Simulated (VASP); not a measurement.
# Si5Sn in VASP: a series of runs, part 3 of 3

VASP 6.6.1. Earlier steps stand in the parts before.

## (6) Single point, PBE

File INCAR:

```
SYSTEM = Si5Sn
ALGO = Normal
EDIFF = 1E-6
ENCUT = 520
GGA = PE
ISIF = 2
ISMEAR = -1
ISYM = 0
LASPH = .True.
LCHARG = .True.
LELF = .True.
LREAL = Auto
LVHAR = .True.
LWAVE = .False.
NBANDS = 66
NELM = 100
PREC = Accurate
SIGMA = 0.1861
```

File KPOINTS:

```
Automatic mesh
0
Gamma
  1 1 1
  0.25 0.25 0.25
```

File POSCAR:

```
Si5Sn
1.0
    7.5203950000     -0.0852670000     -0.0251750000
   -0.0852670000      6.9258340000      0.0495830000
   -0.0251750000      0.0495830000      7.2173390000
Si Sn
15 3
Direct
    0.6102834030      0.3309773788      0.5058114955
    0.2451348652      0.8390977199      0.4001854822
    0.2570802996      0.5879746307      0.1556133709
    0.5616474357      0.5923032021      1.0820913781
    0.7965153257      0.1748958577      0.8425830368
    0.2659611765      0.1577430614      0.4604895514
    0.8895021293      0.8604447173      0.9853357014
   -0.0546519218      0.9913560323      0.2716189072
   -0.0320308593     -0.0757918727      0.5970141643
    0.0806309449      0.6020468249      0.8955244580
    0.5486251952      0.7347740141      0.3776047293
    0.1184390853      0.1321065875      0.9466682198
    0.8276839365      0.6234003380      0.5755575405
    0.2873286773     -0.1602296872      0.7849236634
    0.6213281873      0.7474419087      0.8335358122
    0.9068810388      0.4053136993      0.2710127737
    0.5584952657      0.1229421103      0.1520595443
    0.3409736389      0.4141539608      0.7188394525
```

Potentials or basis: VASP PAW PBE potentials, release 64 (Si, Sn_d).

Run with:

```bash
> cat potpaw_PBE.64/Si/POTCAR potpaw_PBE.64/Sn_d/POTCAR > POTCAR
> mpirun -np 1 vasp_std > vasp.out
```

OUTCAR:

```text
SYSTEM = Si5Sn
   EDIFF = 1E-6
   ENCUT = 520
   GGA = PE
   ISIF = 2
   ISMEAR = -1
   ISYM = 0
   LASPH = .True.
   LREAL = Auto
   NELM = 100
   PREC = Accurate

 ion  position               nearest neighbor table
   1  0.610  0.331  0.506-  13 2.62  18 2.63  16 2.84   6 2.85  17 2.97  11 2.98   5 3.00
   2  0.245  0.839  0.400-   6 2.26  11 2.42   3 2.50   9 2.61   8 2.67  14 2.79
   3  0.257  0.588  0.156-  10 2.29   4 2.35   2 2.50  11 2.88  16 3.01
   4  0.562  0.592  0.082-  15 2.12   3 2.35  11 2.37   7 3.13  16 3.22  17 3.28  18 3.33
   5  0.797  0.175  0.843-   7 2.51  12 2.55   9 2.84  17 2.89   1 3.00
   6  0.266  0.158  0.460-   2 2.26  18 2.64   1 2.85   9 2.90   8 2.98  17 3.16
   7  0.890  0.860  0.985-   8 2.30  15 2.41  10 2.42   5 2.51  12 2.53   9 2.89   4 3.13  17 3.36
[... 12 lines left out ...]
  17  0.558  0.123  0.152-   5 2.89   1 2.97  11 3.12   6 3.16   8 3.18   4 3.28  16 3.35   7 3.36

  18  0.341  0.414  0.719-   1 2.63   6 2.64  10 2.71  12 3.02  14 3.03  15 3.20   4 3.33

IMPORTANT INFORMATION: All symmetrisations will be switched off!
NOSYMM: (Re-)initialisation of all symmetry stuff for point group C_1.

----------------------------------------------------------------------------------------

                                     Primitive cell

  volume of cell :     375.8400

  direct lattice vectors                    reciprocal lattice vectors
     7.520395000 -0.085267000 -0.025175000     0.132991782  0.001634080  0.000452666
    -0.085267000  6.925834000  0.049583000     0.001634080  0.144414123 -0.000986423
    -0.025175000  0.049583000  7.217339000     0.000452666 -0.000986423  0.138563577

  length of vectors
     7.520920502  6.926536330  7.217553221     0.133002591  0.144426736  0.138567827

  position of ions in fractional coordinates (direct lattice)
     0.610283403  0.330977379  0.505811495
     0.245134865  0.839097720  0.400185482
     0.257080300  0.587974631  0.155613371
     0.561647436  0.592303202  0.082091378
     0.796515326  0.174895858  0.842583037
[... 106 lines left out ...]
   LORBIT       =      0    0 simple, 1 ext, 2 COOP (PROOUT), +10 PAW based schemes
   GGA     = PE    functional components
   LHFCALC =     F    Hartree Fock is set to
   AEXX    =    0.0000 exact exchange contribution
   IVDW    =     0    specifies the selected vdW correction
   LEPSILON=     F    determine dielectric tensor
   LRPA    =     F    only Hartree local field effects (RPA)
 non-spin polarized calculation
  energy-cutoff  :      520.00
  volume of cell :      375.84
 maximum number of plane-waves:     10128
 NGX is ok and might be reduce to    56
   NGX = 27   NGY = 25   NGZ = 27

 number of electron     101.9999985 magnetization

 Free energy of the ion-electron system (eV)
  ---------------------------------------------------
  ext. energy  EPLUGINS =         0.00000000
  ---------------------------------------------------
  free energy    TOTEN  =       -83.02531863 eV

  energy without entropy =      -82.37042075  energy(sigma->0) =      -82.69786969

 E-fermi :   6.5556     XC(G=0):  -9.8453

 val. band max:        6.3307287865   @ k =   0.2500   0.2500   0.2500
 cond. band min:       6.7981774732   @ k =   0.2500   0.2500   0.2500
 fundamental gap:      0.4674486867
 Fermi energy:         6.5555602850

 k-point     1 :       0.2500    0.2500    0.2500
  band No.  band energies     occupation
      1     -15.0732      2.00000
      2     -15.0596      2.00000
      3     -15.0554      2.00000
      4     -15.0339      2.00000
      5     -15.0241      2.00000
      6     -14.9733      2.00000
[... 55 lines left out ...]
     62       8.9082      0.00001
     63       9.2034      0.00000
 [bands above 63 left out]

------------------------ aborting loop because EDIFF is reached ----------------------------------------

  FORCE on cell =-STRESS in cart. coord.  units (eV):
  Direction    XX          YY          ZZ          XY          YZ          ZX
  --------------------------------------------------------------------------------------
  -------------------------------------------------------------------------------------
  Total      -13.1029320      4.5036206      0.9298589     13.8402101      7.6738365      3.4810562
  in kB      -55.8567998     19.1985913      3.9639175     58.9997603     32.7129797     14.8394772
  external PRESSURE =     -10.8980970 kB  Pullay stress =       0.0000000 kB

 VOLUME and BASIS-vectors are now :
 -----------------------------------------------------------------------------
  energy-cutoff  :      520.00
  volume of cell :      375.84
      direct lattice vectors                 reciprocal lattice vectors
     7.520395000 -0.085267000 -0.025175000     0.132991782  0.001634080  0.000452666
    -0.085267000  6.925834000  0.049583000     0.001634080  0.144414123 -0.000986423
    -0.025175000  0.049583000  7.217339000     0.000452666 -0.000986423  0.138563577

 POSITION                                       TOTAL-FORCE (eV/Angst)
 -----------------------------------------------------------------------------------
      4.54862      2.26534      3.65166         0.275744      0.083038      0.294462
      1.76189      5.81039      2.92371        -0.687822     -1.260915      0.290933
      1.87929      4.05801      1.14580         0.242009     -0.284477      0.714419
      4.17124      4.05837      0.60771        -0.593177     -1.788456      2.147697
      5.95398      1.18516      6.06983         0.696610     -0.436218     -0.888848
      1.97509      1.09266      3.32464         0.466850      1.029995      0.133460
[... 10 lines left out ...]
      4.18579      0.81140      1.08950        -0.115834      0.180993      0.102186
      2.51085      2.87493      5.20006        -0.224732     -0.261305      0.446441
 -----------------------------------------------------------------------------------
    total drift:                                0.007892      0.017063     -0.005348

  FREE ENERGIE OF THE ION-ELECTRON SYSTEM (eV)
  ---------------------------------------------------
  free  energy   TOTEN  =       -83.0253186295 eV

  energy  without entropy=      -82.3704207505  energy(sigma->0) =      -82.69786969
```

OSZICAR:

```text
N       E                     dE             d eps       ncg     rms          rms(c)
DAV:   1     0.752340666362E+03    0.75234E+03   -0.41695E+04   132   0.160E+03
DAV:   2     0.461650627759E+02   -0.70618E+03   -0.67573E+03   132   0.360E+02
DAV:   3    -0.761141156398E+02   -0.12228E+03   -0.11528E+03   150   0.150E+02
DAV:   4    -0.848609054515E+02   -0.87468E+01   -0.83474E+01   168   0.377E+01
DAV:   5    -0.852603428384E+02   -0.39944E+00   -0.39607E+00   192   0.830E+00    0.113E+01
DAV:   6    -0.831456904604E+02    0.21147E+01   -0.45337E+00   152   0.828E+00    0.621E+00
DAV:   7    -0.830451314965E+02    0.10056E+00   -0.20818E+00   168   0.406E+00    0.266E+00
DAV:   8    -0.830266234058E+02    0.18508E-01   -0.19038E-01   152   0.181E+00    0.111E+00
DAV:   9    -0.830253259138E+02    0.12975E-02   -0.24885E-02   160   0.611E-01    0.305E-01
DAV:  10    -0.830252130768E+02    0.11284E-03   -0.30899E-03   152   0.225E-01    0.182E-01
DAV:  11    -0.830253159661E+02   -0.10289E-03   -0.72615E-04   184   0.929E-02    0.541E-02
DAV:  12    -0.830253134963E+02    0.24698E-05   -0.12605E-04   144   0.384E-02    0.250E-02
DAV:  13    -0.830253184840E+02   -0.49877E-05   -0.21680E-05   152   0.188E-02    0.699E-03
DAV:  14    -0.830253186295E+02   -0.14548E-06   -0.26187E-06   120   0.671E-03
   1 F= -.83025319E+02 E0= -.82697870E+02  d E =-.654898E+00
```

Wall time 92 s (1 thread of Intel Xeon 8259CL, shared host); peak memory 0.36 GiB.

Results:

```yaml
Free_energy: -83.0253 eV
Pressure: -1.1 GPa
Largest_force: 3.234 eV/Å
```

Forces in eV/Å, atoms in the order of the input:
```
Si   0.276  0.083  0.294
Si  -0.688 -1.261  0.291
Si   0.242 -0.284  0.714
Si  -0.593 -1.788  2.148
Si   0.697 -0.436 -0.889
Si   0.467  1.030  0.133
Si  -0.368  0.114 -0.136
Si   0.126  0.320 -0.131
Si   0.743  0.945  0.119
Si  -1.318 -0.387 -0.729
Si   1.245 -0.344  0.647
Si  -0.186  0.161  0.009
Si  -1.420 -0.487  0.735
Si   0.480  1.186 -0.385
Si   0.345  1.466 -2.862
Sn   0.292 -0.239 -0.508
Sn  -0.116  0.181  0.102
Sn  -0.225 -0.261  0.446
```

Levels at points of the mesh, in eV from the Fermi level:
```
           k point  band 48  band 49  band 50  band 51  band 52  band 53  band 54  band 55
(0.25, 0.25, 0.25)    -0.93    -0.83    -0.56    -0.22     0.24     0.51     0.77     0.93
```

Caveat: the k points lie up to 0.91 Å⁻¹ apart, too coarse for converged energies, forces and pressures; the atoms stand as in a frame of molecular dynamics; spin-orbit coupling is left out, which moves the levels of the heavy elements.

## (7) The runs side by side

```tsv
cell	smearing	pressure (GPa)	largest force (eV/Å)
as given, atomic positions A	fermi-dirac 0.2585 eV	-0.5	3.83
as given, atomic positions B	fermi-dirac 0.2585 eV	4.3	3.85
as given, atomic positions C	fermi-dirac 0.2585 eV	0.8	3.23
as given, atomic positions D	fermi-dirac 0.1861 eV	-1.7	2.42
as given, atomic positions E	fermi-dirac 0.1861 eV	-1.1	3.23
```

Alike in all rows: task single point; level PBE; potentials or basis VASP PAW PBE potentials, release 64 (Si, Sn_d); no spin polarisation; k mesh 1 × 1 × 1, shifted; cutoff (eV) 520.

Caveats: all runs use coarse meshes; the atoms stand as in a frame of molecular dynamics; spin-orbit coupling is left out, which moves the levels of the heavy elements; so wide a smearing shifts energies and pressures (at least some runs).

Total energies depend on the potentials used, so only differences within one code and one set of settings carry meaning.
